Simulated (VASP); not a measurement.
VASP runs on LaPt$_{5}$ (space group P6/mmm) share one base input (LDA (Ceperley-Alder, Perdew-Zunger), plane waves, VASP's LDA PAW potentials (set 64)) and change the settings named in each case.

**POSCAR**
```
LaPt5
1.0
  5.4285500000   0.0000000000   0.0000000000
 -2.7142750000   4.7012620000   0.0000000000
  0.0000000000   0.0000000000   4.3933300000
La Pt
1 5
Direct
  0.0000000000   0.0000000000   0.0000000000
  0.3333330000   0.6666670000   0.0000000000
  0.6666670000   0.3333330000   0.0000000000
  0.5000000000   0.0000000000   0.5000000000
  0.5000000000   0.5000000000   0.5000000000
  0.0000000000   0.5000000000   0.5000000000
```

INCAR:
```
! general
SYSTEM =LaPt5
PREC   =Accurate
ENCUT  =300   ! plane-wave cut-off (eV)
LREAL  =.FALSE.
LASPH  =.TRUE.

! electronic loop
EDIFF  =1E-6   ! SCF stop (eV)
NELM   =100   ! most electronic steps
ALGO   =Normal
LMAXMIX=6

! smearing
ISMEAR =0   ! Gaussian
SIGMA  =0.1

! ions
ISIF   =2   ! forces and stress, cell fixed

! output
LWAVE  =.FALSE.
LCHARG =.FALSE.
```

### KPOINTS
```
Automatic mesh
0
Gamma
6 6 7
0 0 0
```

POTCAR, in this order: La Pt (LDA.64 set). Program: vasp_std.

```json
[
 {"change": "base run", "E(σ→0) (eV/atom)": "-7.9057", "pressure (GPa)": "-8.33", "−TS (eV)": "-0.0222"},
 {"change": "GGA = PS, POTCAR La Pt (PBE.64 set)", "E(σ→0) (eV/atom)": "-7.4285", "pressure (GPa)": "-5.05", "−TS (eV)": "-0.0222"},
 {"change": "GGA_COMPAT = .FALSE., LNONCOLLINEAR = .TRUE., LSORBIT = .TRUE., MAGMOM = 0.0 0.0 0.0 0.0 0.0 0.0 0.0 0.0 0.0 0.0 0.0 0.0 0.0 0.0 0.0 0.0 0.0 0.0, program vasp_ncl", "E(σ→0) (eV/atom)": "-8.2563", "pressure (GPa)": "(withheld)", "−TS (eV)": "(withheld)"},
 {"change": "KPOINTS 4×4×4 Γ-centred mesh", "E(σ→0) (eV/atom)": "-7.9114", "pressure (GPa)": "-8.12", "−TS (eV)": "-0.0196"}
]
```

Task: Complete the blanks.

Result: 
- GGA_COMPAT = .FALSE., LNONCOLLINEAR = .TRUE., LSORBIT = .TRUE., MAGMOM = 0.0 0.0 0.0 0.0 0.0 0.0 0.0 0.0 0.0 0.0 0.0 0.0 0.0 0.0 0.0 0.0 0.0 0.0, program vasp_ncl, pressure (GPa): -8.40
- GGA_COMPAT = .FALSE., LNONCOLLINEAR = .TRUE., LSORBIT = .TRUE., MAGMOM = 0.0 0.0 0.0 0.0 0.0 0.0 0.0 0.0 0.0 0.0 0.0 0.0 0.0 0.0 0.0 0.0 0.0 0.0, program vasp_ncl, −TS (eV): -0.0226

Energies of different potentials or functionals have different zeros.  Unless said otherwise, spin-orbit coupling is left out, though it shifts the bands of the heavy elements here. At 300 eV the pressure can carry a Pulay error. Spin-orbit coupling moves the pressure and −TS by less than the change of k-mesh does, so these small shifts aren't shown to be converged.

Left out are runs that ran out of time, are held back, or changed the cell or the kind of run, fixed moments of cells without a moment, rows past the twelfth, gaps on odd meshes, pressures of charged cells and columns that move by less than the noise.

The structure comes from a computed database's LaPt5 entry (P6/mmm); how it stands against other phases isn't given here. The cell was not relaxed at this level.
